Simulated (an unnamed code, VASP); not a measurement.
## TiTeS in two plane-wave programs

Wanted: the spread between two codes on one cell, functional and k mesh. The cell is taken from a series of runs on this material, whose earlier steps may have relaxed, scaled, displaced or heated it; both programs get it as it stands.

Method: plane waves, with VASP 6.6.1 beside it; PBEsol, in the unnamed code.

## (1) The starting structure

The cell holds 3 atoms: 1 Ti, 1 S and 1 Te. Its edges and angles: a = 3.450 Å, b = 3.450 Å, c = 30.000 Å, α = 90.0°, β = 90.0°, γ = 120.0°. Vacuum lies along c.

## (2) the unnamed code: zone-centre phonons, PBEsol, pair 1

The unnamed code runs on its PAW soft_1 files.

Second derivatives magnify differences that forces hide, and they need a tight electronic threshold.

File input.yaml:

```yaml
crystal:
  lattice:
    - [3.4502035293, 0.0, 0.0]
    - [-1.7251017647, 2.9879639046, 0.0]
    - [0.0, 0.0, 30.0]
  atoms:
    - { symbol: Ti, position: [0.0, 0.0, 0.3393476156] }
    - { symbol: S, position: [0.3333333333, 0.6666666667, 0.3819161551] }
    - { symbol: Te, position: [0.6666666667, 0.3333333333, 0.2754028962] }
  periodic: [true, true, false]
kpoints:
  mp_grid: { grid: [15, 15, 1] }
hamiltonian:
  xc: pbesol
  pseudopotentials: { kind: paw, paw: { folder: soft_1 }, xc_functional: pbe }
scf:
  occupations: { method: methfessel_paxton, width: 0.2 }
output:
  eigenvalues: true
phonons:
  method: dfpt
```

Run with:

```console
dft run input.yaml --threads 4 --pin off --max-ram 16384MiB --backend cpu --events-out ev --progress --plain --runs-dir out
```

Numbers of over 12 decimals in the logs are rounded to 6 here.

Log:

```text
Engine: dft, aarch64-unknown-linux-gnu
Pseudopotentials: kind: paw
Pseudopotential: Ti, paw, valence charge 12, recommended cutoff 420 eV (normal), soft_1/Ti.paw
Pseudopotential: S, paw, valence charge 6, recommended cutoff 420 eV (normal), soft_1/S.paw
Pseudopotential: Te, paw, valence charge 16, recommended cutoff 420 eV (normal), soft_1/Te.paw
Functional definition: PBEsol
  exchange = pbesol_x
  correlation = pbesol_c
Crystal: 3 atoms, lattice volume = 309.273 Å³
Basis set: ecut = 420 eV, 6005 PW (Γ), exchange–correlation on 48×48×432 points (8 copies of the dense FFT grid, shifted against one another)
Bands: 21, of which v1, the nominal top of the filled ones, is band 17 counted from 1 (16 counted from 0)
Symmetry: 6 space group operations
k-points: 64 of 225 (irreducible under 2 space group operations, time reversal used)
Non-local potential: Ti, projectors of the file, l = 0: 3, l = 1: 2, l = 2: 3, l = 3: 1
Non-local potential: S, projectors of the file, l = 0: 2, l = 1: 2, l = 2: 1
Non-local potential: Te, projectors of the file, l = 0: 2, l = 1: 2, l = 2: 2, l = 3: 1
PAW form: soft (Blöchl's): semilocal exchange-correlation on the pseudo side does not see the compensation charge
PAW frozen core: Ti, regenerated for the run's functional, and the local potential with it (the file was generated under x = pbe(κ = 0.804, μ = 0.219515), c = pbe(β = 0.066725))
PAW frozen core: S, regenerated for the run's functional, and the local potential with it (the file was generated under x = pbe(κ = 0.804, μ = 0.219515), c = pbe(β = 0.066725))
PAW frozen core: Te, regenerated for the run's functional, and the local potential with it (the file was generated under x = pbe(κ = 0.804, μ = 0.219515), c = pbe(β = 0.066725))
PAW one-centre angular grid: Ti, 590 points (default); XC on 64 Gauss nodes
PAW one-centre angular grid: S, 110 points (default); XC on 64 Gauss nodes
PAW one-centre angular grid: Te, 590 points (default); XC on 64 Gauss nodes
Initial density: superposition of atomic densities (neutral atoms: chi_scale 0, normalization atom)
Initial wavefunctions: pseudopotential atomic-orbital guess
Functional: x = pbesol(κ = 0.804, μ = 0.123457), c = pbesol(β = 0.046)
SCF iter   1: F=—  HF=-10264.217650 eV  |F-HF|=—  |Δ(HF+E_count)|=         —  Δρ=1.88e-2  dr2=4.11e0  ethr=3.10e-3  ⟨swp⟩=15.3  Hψ=11704  notcnv=0
preconditioner: auto → LDOS  [metal: Δε(μ)=0.119 eV  Ē_g=7.120 eV  σ=0.200 eV  W_gap=0.45  n_scr=18 (ndim 8)  ℏωp=8.4 eV  f_vac=0.751  D(μ)=1.31/eV (n_scr^D=8)  β→1.0]
SCF iter   2: F=—  HF=-10265.327276 eV  |F-HF|=—  |Δ(HF+E_count)|=    1.11e0  S|Δr|=    0.00e0  Δρ=2.33e-2  dr2=1.69e1  ethr=3.10e-3  ⟨swp⟩=12.7  Hψ=16272  notcnv=0  recentre
automatic band count: the SCF goes on with 25 bands, as 21 were too few: they end inside the smearing window of the response
SCF iter   3: F=—  HF=-10263.564442 eV  |F-HF|=—  |Δ(HF+E_count)|=    1.76e0  S|Δr|=    0.00e0  Δρ=6.16e-3  dr2=7.16e-1  ethr=3.10e-3  ⟨swp⟩=6.0  Hψ=5008  notcnv=0  defer=113
SCF iter   4: F=—  HF=-10263.480311 eV  |F-HF|=—  |Δ(HF+E_count)|=   8.41e-2  S|Δr|=    0.00e0  Δρ=2.21e-3  dr2=1.93e-2  ethr=2.10e-3  ⟨swp⟩=2.2  Hψ=2807  notcnv=0  defer=182
SCF iter   5: F=—  HF=-10263.476800 eV  |F-HF|=—  |Δ(HF+E_count)|=   3.51e-3  S|Δr|=    0.00e0  Δρ=5.41e-4  dr2=3.49e-3  ethr=5.67e-5  ⟨swp⟩=4.0  Hψ=3428  notcnv=0  defer=185
SCF iter   6: F=—  HF=-10263.476325 eV  |F-HF|=—  |Δ(HF+E_count)|=   4.75e-4  S|Δr|=    0.00e0  Δρ=1.58e-4  dr2=6.31e-5  ethr=1.03e-5  ⟨swp⟩=3.4  Hψ=2858  notcnv=0  defer=185
SCF iter   7: F=—  HF=-10263.476402 eV  |F-HF|=—  |Δ(HF+E_count)|=   7.70e-5  S|Δr|=    0.00e0  Δρ=4.01e-5  dr2=9.99e-6  ethr=1.86e-7  ⟨swp⟩=3.9  Hψ=3385  notcnv=0  defer=185
SCF iter   8: F=—  HF=-10263.476402 eV  |F-HF|=—  |Δ(HF+E_count)|=   1.26e-7  S|Δr|=    0.00e0  Δρ=9.89e-6  dr2=2.29e-7  ethr=2.94e-8  ⟨swp⟩=3.8  Hψ=3008  notcnv=0  defer=185
SCF iter   9: F=—  HF=-10263.476395 eV  |F-HF|=—  |Δ(HF+E_count)|=   7.06e-6  S|Δr|=    0.00e0  Δρ=2.00e-6  dr2=9.79e-9  ethr=6.74e-10  ⟨swp⟩=3.7  Hψ=3346  notcnv=0  defer=184
SCF iter  10: F=—  HF=-10263.476395 eV  |F-HF|=—  |Δ(HF+E_count)|=   9.37e-8  S|Δr|=    0.00e0  Δρ=4.63e-7  dr2=5.11e-10  ethr=2.88e-11  ⟨swp⟩=3.7  Hψ=3222  notcnv=0  defer=184
SCF iter  11: F=—  HF=-10263.476395 eV  |F-HF|=—  |Δ(HF+E_count)|=   8.18e-9  S|Δr|=    0.00e0  Δρ=8.51e-8  dr2=2.05e-11  ethr=1.50e-12  ⟨swp⟩=3.8  Hψ=3415  notcnv=0  defer=184
SCF iter  12: F=-10263.476395 eV  HF=-10263.476395 eV  |F-HF|=1.20e-10  |Δ(HF+E_count)|=  9.68e-10  S|Δr|=    0.00e0  Δρ=2.61e-8  dr2=4.24e-12  ethr=1.00e-12  ⟨swp⟩=28.4  Hψ=18292  notcnv=0
SCF 1 converged in 12 iterations: F = -10263.476395 eV  dr2 = 4.24e-12
  greatest PAW one-centre occupation: 0.998 electrons in one spin orbital (limit 2), on the Ti atom at site 0 (counted from 0), in its partial waves of l = 0
DFPT response loops at Γ: preconditioner auto → none (partly filled bands, converged f_vac=0.760); β = 0.50; Broyden in place of MSR1
SCF converged after 12 iterations
Stability not checked: this state was not tested for a lower state beside it, because cold or Methfessel-Paxton smearing, or corrected tetrahedra, fill the levels in a way that the test cannot read (fill_not_monotonic; see scf.lower_state_search)
Free energy (F): -10263.476395 eV
Harris-Foulkes:  -10263.476395 eV  (|F-HF|=1.20e-10)
Internal energy: -10263.478493 eV  (E = F + TS)
E sigma→0 (E₀):  -10263.476920 eV
Entropy (-TS):   0.002098 eV (0.699 meV/atom)
Fermi energy:    -4.842719 eV
Step filling:    the computed levels leave a gap of 0.0000 eV = 0.0 smearing widths at the electron count; against every level under it full and every level over it empty, smearing changes F+E_penalty+E_count by +1.484 meV and its σ→0 estimate by +0.960 meV
--- Per-component energies (eV) ---
  E_band       = -933.411276
  E_kinetic    = 560.217420
  E_local      = -62940.667381  (includes V_loc(G=0)·N_el)
  E_nonlocal   = 165.003602
  E_hartree    = 31095.960509
  E_xc         = -325.844827
  E_vxc        = -330.823394  (∫ρ·V_xc dr)
  E_paw        = -6202.968141  (= ΣΔE_a)
  E_vpaw       = -579.062539  (= ΣTr[D̂ρ^β])
  E_aug_tail   = 0.000007  (compensation charges beyond the density's cutoff)
  E_ewald      = 27384.244172
  E_core_change = 0.576145  (= ΣΔE_core)
  E_smearing   = 0.002098  (= −TS)
  E_closure    = 0.000000  (closes the sum)
  Σ components = -10263.476395   (vs F -10263.476395, Δ=0.00e0)
--- Band table (eV; the first three rows and the last of 64) ---
  k-point 0: bands = [... 13 lower, -7.7187, -7.3057, -4.5060, -4.5060, -3.8956, -3.5406, -3.5406, -1.0826 (-1.0826°), ... 4 higher]
  k-point 1: bands = [... 13 lower, -7.7112, -7.1095, -4.7502, -4.6373, -4.1130, -3.4392, -3.4146, -1.4365 (-1.4365°), ... 4 higher]
  k-point 2: bands = [... 13 lower, -7.6951, -6.8761, -5.5398, -4.8957, -4.2933, -3.3715, -3.2824, -1.9785 (-1.9785°), ... 4 higher]
  k-point 63: bands = [... 13 lower, -8.2670, -8.1795, -7.1802, -6.8654, -4.4027, -3.6881, -3.2585, -2.3402, ... 4 higher]
  ° read free of the cell's end (the report's vacuum.weakly_bound_levels)
--- Phonons (Γ-DFPT): 6 representative perturbations + reference, on 64 of 225 k-points (Σ response iterations 29) ---
  k mesh reduced under 2 symmetry operations, with k and −k counted as one. Each operation leaves every solved perturbation unchanged. A smaller set is not used because it would not reduce the number of displacements times k-points to solve
  ASR residual: 5.118e-5 → 0.000e0 eV/Å²; symmetrization residual: 6.062e-5 eV/Å²
  ASR residual per site (eV/Å²): 4.55e-5 3.27e-5 5.12e-5
  Γ frequencies (cm⁻¹): 0.00 0.00 0.00 122.77 122.77 207.61 279.65 279.65 387.10
  non-analytic LO–TO correction: not included (Born effective charges unavailable; polar crystals: no LO–TO splitting at Γ)
```

It took 1.8 min on 4 threads of Arm Neoverse V1, shared host; peak memory 1.8 GiB.

Reading the cycles: dr2 is the Hartree energy of the density residual (eV), the measure of convergence; HF is the Harris–Foulkes estimate of the energy, which meets the free energy F at convergence.

(Continued in part 2 of 3.)

[Lines on the potential files, build, host, timing and source positions are cut from VASP's logs without a mark.]

[Logs are printed without paths, hosts, clocks, repeated set-up lines and the standing remarks that a program may print on its own settings, such as how far it seeks lower states.]

[Hosts, paths, dates, database ids (printed as entryN), source tags and the programs' standing remarks are cut or masked in the printed files.]

[VASP runs that did not converge can be left out without a line of their own.]
